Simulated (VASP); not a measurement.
# Li in VASP: single point with PBE

Aim: the single point of Li with PBE.

Program: VASP 6.6.1. These are calculated values, not measurements. Logs are shortened: lines on timing, memory, paths and dates and some standing lists are left out, and cuts for length are marked.

### Step 1. The cell of the first run

The cell holds a slab with vacuum, 5 atoms: a = 3.490 Å, b = 3.490 Å, c = 24.980 Å, α = 90.00°, β = 90.00°, γ = 90.00°.

### Step 2. Single point, PBE

Contents of INCAR:

```
SYSTEM = Li
ALGO = Normal
DIPOL = 0.5 0.5 0.500
EDIFF = 1E-6
EFIELD = 0.03
ENCUT = 520
GGA = PE
IDIPOL = 3
ISIF = 2
ISMEAR = -1
LASPH = .True.
LCHARG = .False.
LDIPOL = .True.
LREAL = .False.
LWAVE = .False.
NBANDS = 16
NELM = 60
PREC = Accurate
SIGMA = 0.1
```

Contents of KPOINTS:

```
k-points
0
Gamma
  14 14 1
  0 0 0
```

Contents of POSCAR:

```
Li
1.0
    3.4900000000      0.0000000000      0.0000000000
    0.0000000000      3.4900000000      0.0000000000
    0.0000000000      0.0000000000     24.9800000000
Li
5
Direct
    0.0000000000      0.0000000000      0.3602882306
    0.5000000000      0.5000000000      0.4301441153
    0.0000000000      0.0000000000      0.5000000000
    0.5000000000      0.5000000000      0.5698558847
    0.0000000000      0.0000000000      0.6397117694
```

Potentials or basis: VASP PAW PBE potentials, release 64 (Li_sv).

Launch:

```
cat potpaw_PBE.64/Li_sv/POTCAR > POTCAR
mpirun -np 1 vasp_std > vasp.out
```

OUTCAR:

```text
SYSTEM = Li
   EDIFF = 1E-6
   ENCUT = 520
   GGA = PE
   ISIF = 2
   ISMEAR = -1
   LASPH = .True.
   LREAL = .False.
   NELM = 60
   PREC = Accurate

 ion  position               nearest neighbor table
   1  0.000  0.000  0.360-
   2  0.500  0.500  0.430-
   3  0.000  0.000  0.500-
   4  0.500  0.500  0.570-
   5  0.000  0.000  0.640-

  LATTYP: Found a simple tetragonal cell.
 ALAT       =     3.4900000000
 C/A-ratio  =     7.1575931232

  Lattice vectors:

 A1 = (   3.4900000000,   0.0000000000,   0.0000000000)
 A2 = (   0.0000000000,   3.4900000000,   0.0000000000)
 A3 = (   0.0000000000,   0.0000000000,  24.9800000000)

Analysis of symmetry for initial positions (statically):
=====================================================================
 Subroutine PRICEL returns:
 Original cell was already a primitive cell.

 Routine SETGRP: Setting up the symmetry group for a
 simple tetragonal supercell.

 Subroutine GETGRP returns: Found 16 space group operations
 (whereof 16 operations were pure point group operations)
 out of a pool of 16 trial point group operations.

The static configuration has the point symmetry D_4h.

Analysis of symmetry for dynamics (positions and initial velocities):
=====================================================================
 An external electric field (EFIELD) may reduce the allowed symmetry operations
 Subroutine PRICEL returns:
 Original cell was already a primitive cell.

 Routine SETGRP: Setting up the symmetry group for a
 simple tetragonal supercell.

 Subroutine GETGRP returns: Found  8 space group operations
 (whereof  8 operations were pure point group operations)
 out of a pool of 16 trial point group operations.

The dynamic configuration has the point symmetry C_4v.

 Subroutine INISYM returns: Found  8 space group operations
 (whereof  8 operations are pure point group operations),
 and found     1 'primitive' translations

----------------------------------------------------------------------------------------

                                     Primitive cell

  volume of cell :     304.2589

  direct lattice vectors                    reciprocal lattice vectors
     3.490000000  0.000000000  0.000000000     0.286532951  0.000000000  0.000000000
     0.000000000  3.490000000  0.000000000     0.000000000  0.286532951  0.000000000
     0.000000000  0.000000000 24.980000000     0.000000000  0.000000000  0.040032026

  length of vectors
     3.490000000  3.490000000 24.980000000     0.286532951  0.286532951  0.040032026

  position of ions in fractional coordinates (direct lattice)
     0.000000000  0.000000000  0.360288231
     0.500000000  0.500000000  0.430144115
     0.000000000  0.000000000  0.500000000
     0.500000000  0.500000000  0.569855885
     0.000000000  0.000000000  0.639711769

  ion indices of the primitive-cell ions
   primitive index   ion index
                 1           1
                 2           2
                 3           3
                 4           4
                 5           5

----------------------------------------------------------------------------------------

 KPOINTS: k-points

Automatic generation of k-mesh.
 Grid dimensions read from file:
 generate k-points for:   14   14    1

 Generating k-lattice:

  Cartesian coordinates                     Fractional coordinates (reciprocal lattice)
     0.020466639  0.000000000  0.000000000     0.071428571  0.000000000  0.000000000
     0.000000000  0.020466639  0.000000000     0.000000000  0.071428571  0.000000000
     0.000000000  0.000000000  0.040032026     0.000000000  0.000000000  1.000000000

  Length of vectors
     0.020466639  0.020466639  0.040032026

  Shift w.r.t. Gamma in fractional coordinates (k-lattice)
     0.000000000  0.000000000  0.000000000

 Subroutine IBZKPT returns following result:
 ===========================================

 Found     36 irreducible k-points:

 Following reciprocal coordinates:
            Coordinates               Weight
  0.000000  0.000000  0.000000      1.000000
  0.071429  0.000000  0.000000      4.000000
  0.142857  0.000000  0.000000      4.000000
  0.214286  0.000000  0.000000      4.000000
  0.285714  0.000000  0.000000      4.000000
  0.357143  0.000000  0.000000      4.000000
[... 16 lines left out ...]
  0.285714  0.214286  0.000000      8.000000
  0.357143  0.214286  0.000000      8.000000
 [... further k-points ...]
   k-points           NKPTS =     36   k-points in BZ     NKDIM =     36   number of bands    NBANDS=     16
   number of dos      NEDOS =    301   number of ions     NIONS =      5
   total plane-waves  NPLWV = 150528
   dimension x,y,z NGX =    28 NGY =   28 NGZ =  192
   dimension x,y,z NGXF=    56 NGYF=   56 NGZF=  384
   ions per type =               5
   NGX,Y,Z   is equivalent  to a cutoff of  13.34, 13.34, 12.78 a.u.
   NGXF,Y,Z  is equivalent  to a cutoff of  26.68, 26.68, 25.56 a.u.
 SYSTEM =  Li
   PREC   = accura    normal or accurate (medium, high low for compatibility)
   ISTART =      0    job   : 0-new  1-cont  2-samecut
   ICHARG =      2    charge: 1-file 2-atom 10-const
   ISPIN  =      1    spin polarized calculation?
   LNONCOLLINEAR =      F non collinear calculations
   LSORBIT =      F    spin-orbit coupling
   LASPH  =      T    aspherical Exc in radial PAW
   ENCUT  =  520.0 eV  38.22 Ry    6.18 a.u.   6.49  6.49 46.45*2*pi/ulx,y,z
   NELM   =     60;   NELMIN=  2; NELMDL= -5     # of ELM steps
   EDIFF  = 0.1E-05   stopping-criterion for ELM
   LREAL  =      F    real-space projection
   EDIFFG = 0.1E-04   stopping-criterion for IOM
   NSW    =      0    number of steps for IOM
   IBRION =     -1    ionic relax: 0-MD 1-quasi-New 2-CG
   NFREE  =      0    steps in history (QN), initial steepest desc. (CG)
   ISIF   =      2    stress and relaxation
   ISYM   =      2    0-nonsym 1-usesym 2-fastsym
   POTIM  = 0.5000    time-step for ionic-motion
   TEBEG  =    0.0;   TEEND  =   0.0 temperature during run
   PSTRESS=    0.0 pullay stress
   NELECT =      15.0000    total number of electrons
   NUPDOWN=      -1.0000    fix difference up-down
   EMIN   =  10.00;   EMAX   =-10.00  energy-range for DOS
   EFERMI =   0.00;   METHOD = LEGACY
   ISMEAR =    -1;   SIGMA  =   0.10  broadening in eV -4-tet -1-fermi 0-gaus
   EFERMI_NEDOS =   21; number of points for ismear=-14 and -15
   IALGO  =     38    algorithm
   IMIX   =      4    mixing-type and parameters
     AMIX     =   0.40;   BMIX     =  1.00
     AMIX_MAG =   1.60;   BMIX_MAG =  1.00
  volume/ion in A,a.u.               =      60.85       410.65
  Fermi-wavevector in a.u.,A,eV,Ry     =   0.600285  1.134374  4.902752  0.360342
  Thomas-Fermi vector in A             =   1.652086
   LORBIT       =      0    0 simple, 1 ext, 2 COOP (PROOUT), +10 PAW based schemes
   GGA     = PE    functional components
   LHFCALC =     F    Hartree Fock is set to
   AEXX    =    0.0000 exact exchange contribution
   IVDW    =     0    specifies the selected vdW correction
   LEPSILON=     F    determine dielectric tensor
   LRPA    =     F    only Hartree local field effects (RPA)
 non-spin polarized calculation
  energy-cutoff  :      520.00
  volume of cell :      304.26
 maximum number of plane-waves:      8255
 NGX is ok and might be reduce to    28
   NGX = 13   NGY = 13   NGZ = 93

 dipolmoment           0.000000      0.000000     -0.036537 electrons x Angstroem

 number of electron      15.0000029 magnetization

 dipolmoment           0.000000      0.000000      0.022144 electrons x Angstroem

 Free energy of the ion-electron system (eV)
  ---------------------------------------------------
  ext. energy  EPLUGINS =         0.00000000
  ---------------------------------------------------
  free energy    TOTEN  =        -8.85186594 eV

  energy without entropy =       -8.76149492  energy(sigma->0) =       -8.80668043

 E-fermi :  -1.6497     XC(G=0):  -3.1479

 val. band max:       -1.6557476753   @ k =   0.3571   0.1429   0.0000
 cond. band min:      -1.6478235974   @ k =   0.4286   0.4286   0.0000
 fundamental gap:      0.0079240779
 Fermi energy:        -1.6497296394

 k-point     1 :       0.0000    0.0000    0.0000
  band No.  band energies     occupation
      1     -48.9899      2.00000
      2     -48.9856      2.00000
      3     -48.2616      2.00000
      4     -48.2369      2.00000
      5     -48.2337      2.00000
      6      -4.9117      2.00000
[... 8 lines left out ...]
     15       3.6661      0.00000
     16       3.9860      0.00000

 k-point     2 :       0.0714    0.0000    0.0000
  band No.  band energies     occupation
      1     -48.9898      2.00000
      2     -48.9856      2.00000
      3     -48.2614      2.00000
      4     -48.2368      2.00000
      5     -48.2338      2.00000
      6      -4.8642      2.00000
[... 8 lines left out ...]
     15       3.3514      0.00000
     16       3.7260      0.00000

 k-point     3 :       0.1429    0.0000    0.0000
  band No.  band energies     occupation
      1     -48.9897      2.00000
      2     -48.9854      2.00000
      3     -48.2607      2.00000
      4     -48.2367      2.00000
      5     -48.2341      2.00000
      6      -4.7217      2.00000
[... 8 lines left out ...]
     15       2.6248      0.00000
     16       3.3526      0.00000

 k-point     4 :       0.2143    0.0000    0.0000
  band No.  band energies     occupation
      1     -48.9894      2.00000
      2     -48.9851      2.00000
      3     -48.2598      2.00000
      4     -48.2364      2.00000
      5     -48.2345      2.00000
      6      -4.4836      2.00000
[... 8 lines left out ...]
     15       2.7916      0.00000
     16       2.8424      0.00000

 k-point     5 :       0.2857    0.0000    0.0000
  band No.  band energies     occupation
      1     -48.9891      2.00000
      2     -48.9849      2.00000
      3     -48.2587      2.00000
      4     -48.2362      2.00000
      5     -48.2351      2.00000
      6      -4.1491      2.00000
[... 8 lines left out ...]
     15       2.7916      0.00000
     16       3.0832      0.00000

 k-point     6 :       0.3571    0.0000    0.0000
  band No.  band energies     occupation
      1     -48.9889      2.00000
      2     -48.9846      2.00000
      3     -48.2576      2.00000
      4     -48.2361      2.00000
      5     -48.2355      2.00000
      6      -3.7176      2.00000
[... 8 lines left out ...]
     15       2.7914      0.00000
     16       3.2541      0.00000
[... 267 lines left out ...]
 k-point    21 :       0.5000    0.1429    0.0000
  band No.  band energies     occupation
      1     -48.9884      2.00000
      2     -48.9842      2.00000
      3     -48.2563      2.00000
      4     -48.2362      2.00000
      5     -48.2353      2.00000
      6      -2.4147      1.99905
[... 8 lines left out ...]
     15       3.0767      0.00000
     16       4.1002      0.00000

 k-point    22 :       0.2143    0.2143    0.0000
  band No.  band energies     occupation
      1     -48.9890      2.00000
      2     -48.9847      2.00000
      3     -48.2584      2.00000
      4     -48.2360      2.00000
      5     -48.2349      2.00000
      6      -4.0560      2.00000
[... 8 lines left out ...]
     15       2.6751      0.00000
     16       2.9746      0.00000

 k-point    23 :       0.2857    0.2143    0.0000
  band No.  band energies     occupation
      1     -48.9887      2.00000
      2     -48.9844      2.00000
      3     -48.2576      2.00000
      4     -48.2358      2.00000
      5     -48.2351      2.00000
      6      -3.7234      2.00000
[... 8 lines left out ...]
     15       2.7029      0.00000
     16       2.9707      0.00000

 k-point    24 :       0.3571    0.2143    0.0000
  band No.  band energies     occupation
      1     -48.9884      2.00000
      2     -48.9842      2.00000
      3     -48.2568      2.00000
      4     -48.2358      2.00000
      5     -48.2352      2.00000
      6      -3.2959      2.00000
[... 8 lines left out ...]
     15       2.9470      0.00000
     16       3.4427      0.00000

 [... further k-points ...]

------------------------ aborting loop because EDIFF is reached ----------------------------------------

 vacuum level on the upper side and lower side of the slab       (xc-potential included)        -0.339         0.077

  FORCE on cell =-STRESS in cart. coord.  units (eV):
  Direction    XX          YY          ZZ          XY          YZ          ZX
  --------------------------------------------------------------------------------------
  -------------------------------------------------------------------------------------
  Total       -0.9830825     -0.9830825     -0.2843103      0.0000000      0.0000000      0.0000000
  in kB       -5.1767508     -5.1767508     -1.4971314      0.0000000      0.0000000      0.0000000
  external PRESSURE =      -3.9502110 kB  Pullay stress =       0.0000000 kB

 VOLUME and BASIS-vectors are now :
 -----------------------------------------------------------------------------
  energy-cutoff  :      520.00
  volume of cell :      304.26
      direct lattice vectors                 reciprocal lattice vectors
     3.490000000  0.000000000  0.000000000     0.286532951  0.000000000  0.000000000
     0.000000000  3.490000000  0.000000000     0.000000000  0.286532951  0.000000000
     0.000000000  0.000000000 24.980000000     0.000000000  0.000000000  0.040032026

 POSITION                                       TOTAL-FORCE (eV/Angst)
 -----------------------------------------------------------------------------------
      0.00000      0.00000      9.00000         0.000000     -0.000000     -0.009737
      1.74500      1.74500     10.74500         0.000000     -0.000000      0.081322
      0.00000      0.00000     12.49000         0.000000     -0.000000     -0.000274
      1.74500      1.74500     14.23500         0.000000      0.000000     -0.080376
      0.00000      0.00000     15.98000         0.000000     -0.000000      0.009065
 -----------------------------------------------------------------------------------
    total drift:                                0.000000      0.000000      0.000019

  FREE ENERGIE OF THE ION-ELECTRON SYSTEM (eV)
  ---------------------------------------------------
  free  energy   TOTEN  =        -8.8518659371 eV

  energy  without entropy=       -8.7614949211  energy(sigma->0) =       -8.80668043

 vacuum level on the upper side and lower side of the slab         1.019         1.432
```

Run time: 3.7 min. Hardware: 1 thread of Intel Xeon Platinum 8259CL at 2.50GHz (Skylake/Cascade Lake), shared host; peak memory 0.44 GiB.

Results:

```yaml
Free_energy: -8.8519 eV
Largest_force: 0.081 eV/Å
Band_gap_on_the_k_mesh: zero (an odd number of electrons rules out a gap without spin polarisation)
```

Forces on the atoms (eV/Å):
```
Li   0.000  0.000 -0.010
Li   0.000  0.000  0.081
Li   0.000  0.000  0.000
Li   0.000  0.000 -0.080
Li   0.000  0.000  0.009
```

Levels at points of the mesh, in eV from the Fermi level:
| k point | band 5 | band 6 | band 7 | band 8 | band 9 | band 10 | band 11 | band 12 |
| --- | --- | --- | --- | --- | --- | --- | --- | --- |
| (0.00, 0.00, 0.00) | -46.58 | -3.26 | -2.53 | -1.35 | -0.07 | 1.18 | 2.48 | 2.83 |
| (0.50, 0.00, 0.00) | -46.59 | -0.95 | -0.87 | -0.35 | -0.18 | 0.33 | 2.17 | 2.50 |
| (0.50, 0.50, 0.00) | -46.58 | 0.55 | 0.55 | 1.46 | 1.46 | 3.04 | 3.04 | 3.07 |

Caveat: the cutoff is under 1.25 times the usual one of these potentials, so pressure, stress and relaxed cells hold a basis-set (Pulay) error.
